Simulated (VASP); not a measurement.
# Li (Fm-3m) in VASP: single point with PBE

Aim: the single point of Li with PBE.

Everything below comes from runs of VASP 6.6.1. Logs are shortened: lines on timing, memory, paths and dates and some standing lists are left out, and cuts for length are marked.

### 1 The undisturbed crystal

Symmetry: Fm-3m, No. 225, cubic system. Conventional cell: a = 4.323 Å, b = 4.323 Å, c = 4.323 Å, α = 90.00°, β = 90.00°, γ = 90.00°. Li (site symmetry m-3m) is surrounded by 12 Li at 3.06 Å.

This isn't the form of Li at room conditions, which is bcc.

### 2 Single point, PBE (volume scaled by 1.05)

INCAR reads:

```
PREC = Accurate ; ENCUT = 520
EDIFF = 1E-6 ; ISMEAR = -1
SIGMA = 0.08 ; LREAL = F
LASPH = T ; NELM = 80
ALGO = Normal ; ISIF = 2
LWAVE = F ; LCHARG = F
GGA = PE ; NBANDS = 8
```

KPOINTS reads:

```
Automatic mesh
0
Gamma
  17 17 17
```

POSCAR reads:

```
Li
1.0
    0.0000000000      2.1968636756      2.1968636756
    2.1968636756      0.0000000000      2.1968636756
    2.1968636756      2.1968636756      0.0000000000
Li
1
Direct
    0.0000000000      0.0000000000      0.0000000000
```

Potentials or basis: VASP PAW PBE potentials, release 64 (Li_sv).

Launch:

```bash
$ cat potpaw_PBE.64/Li_sv/POTCAR > POTCAR
$ mpirun -np 1 vasp_std > vasp.out
```

OUTCAR:

```text
PREC = Accurate
   ENCUT = 520
   EDIFF = 1E-6
   ISMEAR = -1
   LREAL = F
   LASPH = T
   NELM = 80
   ISIF = 2
   GGA = PE

 ion  position               nearest neighbor table
   1  0.000  0.000  0.000-

  LATTYP: Found a face centered cubic cell.
 ALAT       =     4.3937273512

  Lattice vectors:

 A1 = (   0.0000000000,   2.1968636756,   2.1968636756)
 A2 = (   2.1968636756,   0.0000000000,   2.1968636756)
 A3 = (   2.1968636756,   2.1968636756,   0.0000000000)

Analysis of symmetry for initial positions (statically):
=====================================================================
 Subroutine PRICEL returns:
 Original cell was already a primitive cell.

 Routine SETGRP: Setting up the symmetry group for a
 face centered cubic supercell.

 Subroutine GETGRP returns: Found 48 space group operations
 (whereof 48 operations were pure point group operations)
 out of a pool of 48 trial point group operations.

The static configuration has the point symmetry O_h .

Analysis of symmetry for dynamics (positions and initial velocities):
=====================================================================
 Subroutine PRICEL returns:
 Original cell was already a primitive cell.

 Routine SETGRP: Setting up the symmetry group for a
 face centered cubic supercell.

 Subroutine GETGRP returns: Found 48 space group operations
 (whereof 48 operations were pure point group operations)
 out of a pool of 48 trial point group operations.

The dynamic configuration has the point symmetry O_h .

 Subroutine INISYM returns: Found 48 space group operations
 (whereof 48 operations are pure point group operations),
 and found     1 'primitive' translations

----------------------------------------------------------------------------------------

                                     Primitive cell

  volume of cell :      21.2051

  direct lattice vectors                    reciprocal lattice vectors
     0.000000000  2.196863676  2.196863676    -0.227597190  0.227597190  0.227597190
     2.196863676  0.000000000  2.196863676     0.227597190 -0.227597190  0.227597190
     2.196863676  2.196863676  0.000000000     0.227597190  0.227597190 -0.227597190

  length of vectors
     3.106834405  3.106834405  3.106834405     0.394209897  0.394209897  0.394209897

  position of ions in fractional coordinates (direct lattice)
     0.000000000  0.000000000  0.000000000

  ion indices of the primitive-cell ions
   primitive index   ion index
                 1           1

----------------------------------------------------------------------------------------

 KPOINTS: Automatic mesh

Automatic generation of k-mesh.
 Grid dimensions read from file:
 generate k-points for:   17   17   17

 Generating k-lattice:

  Cartesian coordinates                     Fractional coordinates (reciprocal lattice)
    -0.013388070  0.013388070  0.013388070     0.058823529  0.000000000  0.000000000
     0.013388070 -0.013388070  0.013388070     0.000000000  0.058823529  0.000000000
     0.013388070  0.013388070 -0.013388070     0.000000000  0.000000000  0.058823529

  Length of vectors
     0.023188817  0.023188817  0.023188817

  Shift w.r.t. Gamma in fractional coordinates (k-lattice)
     0.000000000  0.000000000  0.000000000

 Subroutine IBZKPT returns following result:
 ===========================================

 Found    165 irreducible k-points:

 Following reciprocal coordinates:
            Coordinates               Weight
  0.000000  0.000000  0.000000      1.000000
  0.058824  0.000000  0.000000      8.000000
  0.117647  0.000000  0.000000      8.000000
  0.176471  0.000000  0.000000      8.000000
  0.235294  0.000000  0.000000      8.000000
  0.294118  0.000000  0.000000      8.000000
[... 16 lines left out ...]
 -0.176471  0.058824  0.000000     24.000000
 -0.117647  0.058824  0.000000     24.000000
 [... further k-points ...]
   k-points           NKPTS =    165   k-points in BZ     NKDIM =    165   number of bands    NBANDS=      8
   number of dos      NEDOS =    301   number of ions     NIONS =      1
   total plane-waves  NPLWV =  13824
   dimension x,y,z NGX =    24 NGY =   24 NGZ =   24
   dimension x,y,z NGXF=    48 NGYF=   48 NGZF=   48
   ions per type =               1
   NGX,Y,Z   is equivalent  to a cutoff of  12.84, 12.84, 12.84 a.u.
   NGXF,Y,Z  is equivalent  to a cutoff of  25.68, 25.68, 25.68 a.u.
 SYSTEM =  unknown system
   PREC   = accura    normal or accurate (medium, high low for compatibility)
   ISTART =      0    job   : 0-new  1-cont  2-samecut
   ICHARG =      2    charge: 1-file 2-atom 10-const
   ISPIN  =      1    spin polarized calculation?
   LNONCOLLINEAR =      F non collinear calculations
   LSORBIT =      F    spin-orbit coupling
   LASPH  =      T    aspherical Exc in radial PAW
   ENCUT  =  520.0 eV  38.22 Ry    6.18 a.u.   5.78  5.78  5.78*2*pi/ulx,y,z
   NELM   =     80;   NELMIN=  2; NELMDL= -5     # of ELM steps
   EDIFF  = 0.1E-05   stopping-criterion for ELM
   LREAL  =      F    real-space projection
   EDIFFG = 0.1E-04   stopping-criterion for IOM
   NSW    =      0    number of steps for IOM
   IBRION =     -1    ionic relax: 0-MD 1-quasi-New 2-CG
   NFREE  =      0    steps in history (QN), initial steepest desc. (CG)
   ISIF   =      2    stress and relaxation
   ISYM   =      2    0-nonsym 1-usesym 2-fastsym
   POTIM  = 0.5000    time-step for ionic-motion
   TEBEG  =    0.0;   TEEND  =   0.0 temperature during run
   PSTRESS=    0.0 pullay stress
   NELECT =       3.0000    total number of electrons
   NUPDOWN=      -1.0000    fix difference up-down
   EMIN   =  10.00;   EMAX   =-10.00  energy-range for DOS
   EFERMI =   0.00;   METHOD = LEGACY
   ISMEAR =    -1;   SIGMA  =   0.08  broadening in eV -4-tet -1-fermi 0-gaus
   EFERMI_NEDOS =   21; number of points for ismear=-14 and -15
   IALGO  =     38    algorithm
   IMIX   =      4    mixing-type and parameters
     AMIX     =   0.40;   BMIX     =  1.00
     AMIX_MAG =   1.60;   BMIX_MAG =  1.00
  volume/ion in A,a.u.               =      21.21       143.10
  Fermi-wavevector in a.u.,A,eV,Ry     =   0.853039  1.612010  9.900623  0.727675
  Thomas-Fermi vector in A             =   1.969420
   LORBIT       =      0    0 simple, 1 ext, 2 COOP (PROOUT), +10 PAW based schemes
   GGA     = PE    functional components
   LHFCALC =     F    Hartree Fock is set to
   AEXX    =    0.0000 exact exchange contribution
   IVDW    =     0    specifies the selected vdW correction
   LEPSILON=     F    determine dielectric tensor
   LRPA    =     F    only Hartree local field effects (RPA)
 non-spin polarized calculation
  energy-cutoff  :      520.00
  volume of cell :       21.21
 maximum number of plane-waves:       584
   NGX = 11   NGY = 11   NGZ = 11

 number of electron       3.0000003 magnetization

 Free energy of the ion-electron system (eV)
  ---------------------------------------------------
  ext. energy  EPLUGINS =         0.00000000
  ---------------------------------------------------
  free energy    TOTEN  =        -1.90907403 eV

  energy without entropy =       -1.89742273  energy(sigma->0) =       -1.90324838

 E-fermi :   0.4930     XC(G=0):  -6.9353

 val. band max:        0.4864318510   @ k =  -0.2353   0.2941   0.1176
 cond. band min:       0.5099449960   @ k =  -0.3529   0.1765   0.0588
 fundamental gap:      0.0235131451
 Fermi energy:         0.4930113556

 k-point     1 :       0.0000    0.0000    0.0000
  band No.  band energies     occupation
      1     -46.1027      2.00000
      2      -2.9990      2.00000
      3      14.4004      0.00000
      4      14.4005      0.00000
      5      14.4005      0.00000
      6      18.2172      0.00000
      7      18.2172      0.00000
      8      18.2172      0.00000

 k-point     2 :       0.0588    0.0000    0.0000
  band No.  band energies     occupation
      1     -46.1023      2.00000
      2      -2.9384      2.00000
      3      13.7316      0.00000
      4      14.2615      0.00000
      5      14.2616      0.00000
      6      17.5820      0.00000
      7      18.4627      0.00000
      8      18.4627      0.00000

 k-point     3 :       0.1176    0.0000    0.0000
  band No.  band energies     occupation
      1     -46.1009      2.00000
      2      -2.7562      2.00000
      3      12.1844      0.00000
      4      13.9399      0.00000
      5      13.9399      0.00000
      6      17.4315      0.00000
      7      19.0337      0.00000
      8      19.0337      0.00000

 k-point     4 :       0.1765    0.0000    0.0000
  band No.  band energies     occupation
      1     -46.0987      2.00000
      2      -2.4521      2.00000
      3      10.4045      0.00000
      4      13.5810      0.00000
      5      13.5810      0.00000
      6      17.6203      0.00000
      7      19.3626      0.00000
      8      19.3627      0.00000

 k-point     5 :       0.2353    0.0000    0.0000
  band No.  band energies     occupation
      1     -46.0961      2.00000
      2      -2.0280      2.00000
      3       8.6498      0.00000
      4      13.2662      0.00000
      5      13.2663      0.00000
      6      17.8651      0.00000
      7      18.8511      0.00000
      8      18.8512      0.00000
[... 177 lines left out ...]
 k-point    22 :      -0.2353    0.0588    0.0000
  band No.  band energies     occupation
      1     -46.0948      2.00000
      2      -1.8049      2.00000
      3       8.1108      0.00000
      4      12.1900      0.00000
      5      13.7637      0.00000
      6      17.4942      0.00000
      7      18.1354      0.00000
      8      18.8738      0.00000

 k-point    23 :      -0.1765    0.0588    0.0000
  band No.  band energies     occupation
      1     -46.0975      2.00000
      2      -2.2691      2.00000
      3       9.8231      0.00000
      4      12.4563      0.00000
      5      14.0976      0.00000
      6      17.5942      0.00000
      7      18.8083      0.00000
      8      19.1520      0.00000

 k-point    24 :      -0.1176    0.0588    0.0000
  band No.  band energies     occupation
      1     -46.0998      2.00000
      2      -2.6139      2.00000
      3      11.5870      0.00000
      4      12.8331      0.00000
      5      14.3694      0.00000
      6      17.3367      0.00000
      7      18.8022      0.00000
      8      19.8900      0.00000

 [... further k-points ...]
[... 5 lines left out ...]
  --------------------------------------------------------------------------------------
  -------------------------------------------------------------------------------------
  Total       -0.0857382     -0.0857382     -0.0857382      0.0000000     -0.0000000      0.0000000
  in kB       -6.4780663     -6.4780663     -6.4780663      0.0000000     -0.0000000      0.0000000
  external PRESSURE =      -6.4780663 kB  Pullay stress =       0.0000000 kB

 VOLUME and BASIS-vectors are now :
 -----------------------------------------------------------------------------
  energy-cutoff  :      520.00
  volume of cell :       21.21
      direct lattice vectors                 reciprocal lattice vectors
     0.000000000  2.196863676  2.196863676    -0.227597190  0.227597190  0.227597190
     2.196863676  0.000000000  2.196863676     0.227597190 -0.227597190  0.227597190
     2.196863676  2.196863676  0.000000000     0.227597190  0.227597190 -0.227597190

 POSITION                                       TOTAL-FORCE (eV/Angst)
 -----------------------------------------------------------------------------------
      0.00000      0.00000      0.00000        -0.000000     -0.000000     -0.000000
 -----------------------------------------------------------------------------------
    total drift:                               -0.000000      0.000000     -0.000000

  FREE ENERGIE OF THE ION-ELECTRON SYSTEM (eV)
  ---------------------------------------------------
  free  energy   TOTEN  =        -1.9090740300 eV

  energy  without entropy=       -1.8974227288  energy(sigma->0) =       -1.90324838
```

It took 5.3 s on 1 thread of Intel Xeon 6975P-C (Granite Rapids), shared host; peak memory 0.14 GiB.

What came out:

```
Free energy            : -1.9091 eV
Band gap on the k mesh : none (metal or under the smearing width)
```

Caveat: the cutoff is under 1.25 times the usual one of these potentials, so pressure, stress and relaxed cells hold a basis-set (Pulay) error.
